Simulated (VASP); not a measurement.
# Mn2Cr (Fd-3m) in VASP: single point with PBEsol

Aim: the single point of Mn2Cr with PBEsol.

All numbers are computed with VASP 6.6.1; they aren't measurements. Logs are shortened: lines on timing, memory, paths and dates and some standing lists are left out, and cuts for length are marked.

**1. The cell of the first run**

It takes space group Fd-3m (No. 227, cubic). The conventional cell has a = 6.397 Å, b = 6.397 Å, c = 6.397 Å, α = 90.00°, β = 90.00°, γ = 90.00°. Within 3.0 Å of Mn (site symmetry -3m) lie 6 Mn at 2.26 Å and 6 Cr at 2.65 Å. Cr (site symmetry -43m) has 12 Mn at 2.65 Å and 4 Cr at 2.77 Å within 3.5 Å.

**2. Single point, PBEsol, collinear spin, ferromagnetic start**

Contents of INCAR:

```
SYSTEM = Mn2Cr
ALGO     = Normal         ! electronic algorithm
EDIFF    = 1E-6           ! SCF threshold, eV
ENCUT    = 520            ! plane-wave cutoff, eV
GGA      = PS             ! functional
ISIF     = 2              ! what is computed and relaxed
ISMEAR   = -1             ! smearing method
ISPIN    = 2              ! spin polarisation
LASPH    = .TRUE.         ! aspherical terms in the spheres
LCHARG   = .FALSE.        ! write CHGCAR
LMAXMIX  = 4              ! l up to which the mixer works
LORBIT   = 11             ! projections on sites
LREAL    = .FALSE.        ! projectors in reciprocal space
LWAVE    = .FALSE.        ! write WAVECAR
MAGMOM   = 4 4 4 4 3 3    ! initial moments
NBANDS   = 51             ! bands
NELM     = 150            ! most SCF steps
PREC     = Accurate       ! precision mode
SIGMA    = 0.05           ! smearing width, eV
```

Contents of KPOINTS:

```
k-points
0
G
  7 7 7
  0 0 0
```

Contents of POSCAR:

```
Mn2Cr
1.0
    0.0000000000      3.1983419770      3.1983419770
    3.1983419770      0.0000000000      3.1983419770
    3.1983419770      3.1983419770      0.0000000000
Mn Cr
4 2
Direct
    0.6250000000      0.1250000000      0.6250000000
    0.6250000000      0.6250000000      0.1250000000
    0.1250000000      0.6250000000      0.6250000000
    0.6250000000      0.6250000000      0.6250000000
    0.2500000000      0.2500000000      0.2500000000
    0.0000000000      0.0000000000      0.0000000000
```

Potentials or basis: VASP PAW PBE potentials, release 64 (Mn_pv, Cr_pv).

Command:

```bash
cat potpaw_PBE.64/Mn_pv/POTCAR potpaw_PBE.64/Cr_pv/POTCAR > POTCAR
mpirun -np 1 vasp_std > vasp.out
```

OUTCAR:

```text
SYSTEM = Mn2Cr
   EDIFF = 1E-6
   ENCUT = 520
   GGA = PS
   ISIF = 2
   ISMEAR = -1
   ISPIN = 2
   LASPH = .TRUE.
   LORBIT = 11
   LREAL = .FALSE.
   NELM = 150
   PREC = Accurate

 ion  position               nearest neighbor table
   1  0.625  0.125  0.625-   4 2.26   2 2.26   2 2.26   3 2.26   4 2.26   3 2.26   6 2.65   5 2.65
                             5 2.65   6 2.65   5 2.65   6 2.65
   2  0.625  0.625  0.125-   4 2.26   1 2.26   3 2.26   4 2.26   1 2.26   3 2.26   5 2.65   5 2.65
                             6 2.65   6 2.65   5 2.65   6 2.65
   3  0.125  0.625  0.625-   4 2.26   2 2.26   1 2.26   1 2.26   2 2.26   4 2.26   6 2.65   5 2.65
                             6 2.65   5 2.65   6 2.65   5 2.65
   4  0.625  0.625  0.625-   1 2.26   2 2.26   3 2.26   2 2.26   1 2.26   3 2.26   5 2.65   6 2.65
                             5 2.65   6 2.65   5 2.65   6 2.65
   5  0.250  0.250  0.250-   1 2.65   2 2.65   3 2.65   1 2.65   3 2.65   4 2.65   2 2.65   3 2.65
                             4 2.65   1 2.65   2 2.65   4 2.65   6 2.77   6 2.77   6 2.77   6 2.77
   6  0.000  0.000  0.000-   1 2.65   2 2.65   4 2.65   2 2.65   3 2.65   4 2.65   1 2.65   3 2.65
                             4 2.65   1 2.65   2 2.65   3 2.65   5 2.77   5 2.77   5 2.77   5 2.77

  LATTYP: Found a face centered cubic cell.
 ALAT       =     6.3966839540

  Lattice vectors:

 A1 = (   0.0000000000,   3.1983419770,   3.1983419770)
 A2 = (   3.1983419770,   0.0000000000,   3.1983419770)
 A3 = (   3.1983419770,   3.1983419770,   0.0000000000)

Analysis of symmetry for initial positions (statically):
=====================================================================
 Subroutine PRICEL returns:
 Original cell was already a primitive cell.

 Routine SETGRP: Setting up the symmetry group for a
 face centered cubic supercell.

 Subroutine GETGRP returns: Found 48 space group operations
 (whereof 24 operations were pure point group operations)
 out of a pool of 48 trial point group operations.

The static configuration has the point symmetry T_d .
 The point group associated with its full space group is O_h .

Analysis of symmetry for dynamics (positions and initial velocities):
=====================================================================
 Subroutine PRICEL returns:
 Original cell was already a primitive cell.

 Routine SETGRP: Setting up the symmetry group for a
 face centered cubic supercell.

 Subroutine GETGRP returns: Found 48 space group operations
 (whereof 24 operations were pure point group operations)
 out of a pool of 48 trial point group operations.

The dynamic configuration has the point symmetry T_d .
 The point group associated with its full space group is O_h .

Analysis of structural, dynamic, and magnetic symmetry:
[... 158 lines left out ...]
  ---------------------------------------------------
  ext. energy  EPLUGINS =         0.00000000
  ---------------------------------------------------
  free energy    TOTEN  =       -58.78337916 eV

  energy without entropy =      -58.71783606  energy(sigma->0) =      -58.75060761

 E-fermi :  10.6351     XC(G=0): -14.0950

 val. band max:       10.6230408272   @ k =   0.4286   0.2857   0.1429
 cond. band min:      10.6730583668   @ k =   0.4286   0.1429   0.0000
 fundamental gap:      0.0500175396
 Fermi energy:        10.6350659164

 spin component 1

 k-point     1 :       0.0000    0.0000    0.0000
  band No.  band energies     occupation
      1     -38.3720      1.00000
      2     -37.7228      1.00000
      3     -37.7228      1.00000
      4     -37.7228      1.00000
      5     -37.5193      1.00000
      6     -37.5193      1.00000
[... 1049 lines left out ...]
     49      12.3973      0.00000
     50      12.5569      0.00000
 Fermi energy:        10.6350659164

 spin component 2

 k-point     1 :       0.0000    0.0000    0.0000
  band No.  band energies     occupation
      1     -38.3718      1.00000
      2     -37.7226      1.00000
      3     -37.7226      1.00000
      4     -37.7225      1.00000
      5     -37.5190      1.00000
      6     -37.5190      1.00000
[... 1049 lines left out ...]
     49      12.3970      0.00000
     50      12.5566      0.00000
 [bands above 50 left out]

------------------------ aborting loop because EDIFF is reached ----------------------------------------

  FORCE on cell =-STRESS in cart. coord.  units (eV):
  Direction    XX          YY          ZZ          XY          YZ          ZX
  --------------------------------------------------------------------------------------
  -------------------------------------------------------------------------------------
  Total       -0.0180848     -0.0180848     -0.0180848      0.0000000      0.0000000     -0.0000000
  in kB       -0.4428123     -0.4428123     -0.4428123      0.0000000      0.0000000     -0.0000000
  external PRESSURE =      -0.4428123 kB  Pullay stress =       0.0000000 kB

 VOLUME and BASIS-vectors are now :
 -----------------------------------------------------------------------------
  energy-cutoff  :      520.00
  volume of cell :       65.43
      direct lattice vectors                 reciprocal lattice vectors
     0.000000000  3.198341977  3.198341977    -0.156331000  0.156331000  0.156331000
     3.198341977  0.000000000  3.198341977     0.156331000 -0.156331000  0.156331000
     3.198341977  3.198341977  0.000000000     0.156331000  0.156331000 -0.156331000

 POSITION                                       TOTAL-FORCE (eV/Angst)
 -----------------------------------------------------------------------------------
      2.39876      3.99793      2.39876         0.000000     -0.000000     -0.000000
      2.39876      2.39876      3.99793         0.000000     -0.000000     -0.000000
      3.99793      2.39876      2.39876         0.000000     -0.000000     -0.000000
      3.99793      3.99793      3.99793         0.000000     -0.000000     -0.000000
      1.59917      1.59917      1.59917         0.000000      0.000000      0.000000
      0.00000      0.00000      0.00000        -0.000000     -0.000000     -0.000000
 -----------------------------------------------------------------------------------
    total drift:                                0.000000      0.000000      0.000000

  FREE ENERGIE OF THE ION-ELECTRON SYSTEM (eV)
  ---------------------------------------------------
  free  energy   TOTEN  =       -58.7833791608 eV

  energy  without entropy=      -58.7178360626  energy(sigma->0) =      -58.75060761

 total charge

# of ion       s       p       d       tot
------------------------------------------
    1        0.483   6.472   5.257  12.211
    2        0.483   6.472   5.257  12.211
    3        0.483   6.472   5.257  12.211
    4        0.483   6.472   5.257  12.211
    5        0.366   6.354   4.102  10.822
    6        0.366   6.354   4.102  10.822
--------------------------------------------------
tot          2.664  38.595  29.230  70.489

 magnetization (x)

# of ion       s       p       d       tot
------------------------------------------
    1        0.000   0.000   0.000   0.000
    2        0.000   0.000   0.000   0.000
    3        0.000   0.000   0.000   0.000
    4        0.000   0.000   0.000   0.000
    5       -0.000  -0.000  -0.001  -0.001
    6       -0.000  -0.000  -0.001  -0.001
--------------------------------------------------
tot          0.000  -0.000  -0.001  -0.001
```

OSZICAR:

```text
N       E                     dE             d eps       ncg     rms          rms(c)
DAV:   1     0.104024263108E+04    0.10402E+04   -0.41543E+04  4088   0.204E+03
DAV:   2     0.189580501426E+02   -0.10213E+04   -0.98220E+03  4080   0.606E+02
[... 15 lines left out ...]
DAV:  18    -0.587832358720E+02   -0.27069E-03   -0.35501E-03  5322   0.309E-01    0.447E-02
DAV:  19    -0.587833378771E+02   -0.10201E-03   -0.12691E-03  5340   0.164E-01    0.229E-02
DAV:  20    -0.587833703283E+02   -0.32451E-04   -0.38864E-04  4567   0.828E-02    0.129E-02
DAV:  21    -0.587833778519E+02   -0.75236E-05   -0.17041E-04  4591   0.563E-02    0.578E-03
DAV:  22    -0.587833792208E+02   -0.13689E-05   -0.17001E-05  3500   0.208E-02    0.408E-03
DAV:  23    -0.587833791608E+02    0.60032E-07   -0.26960E-06  3106   0.111E-02
   1 F= -.58783379E+02 E0= -.58750608E+02  d E =-.655431E-01  mag=     0.0002
```

Wall time 5.4 min (1 thread of AMD EPYC 7R13 (Zen 3), shared host); peak memory 0.26 GiB.

What came out:

| Item | Value |
| --- | --- |
| Free energy | -58.7834 eV |
| Pressure | 0.0 GPa |
| Band gap on the k mesh | zero (filled and empty bands overlap) |
| Net moment | 0.00 μB per cell |
| Valence electrons inside the program's atomic spheres | Mn 12.21; Cr 10.82 |

Levels at points of the mesh, in eV from the Fermi level:
Spin up:
| k point | band 36 | band 37 | band 38 | band 39 | band 40 | band 41 |
| --- | --- | --- | --- | --- | --- | --- |
| (0.00, 0.00, 0.00) | -0.48 | -0.08 | -0.08 | 0.52 | 0.52 | 0.52 |
Spin down:
```
           k point  band 34  band 35  band 36  band 37  band 38  band 39  band 40  band 41  band 42  band 43
(0.00, 0.00, 0.00)    -0.48    -0.48    -0.48    -0.08    -0.08     0.52     0.52     0.52     1.40     1.40
```

Caveat: the moments typed at the start vanished in this run; the PAW data sets were made with another functional, which shifts forces and pressure a little.

The gap in the log of VASP goes by the Fermi energy; the results here count the filled bands.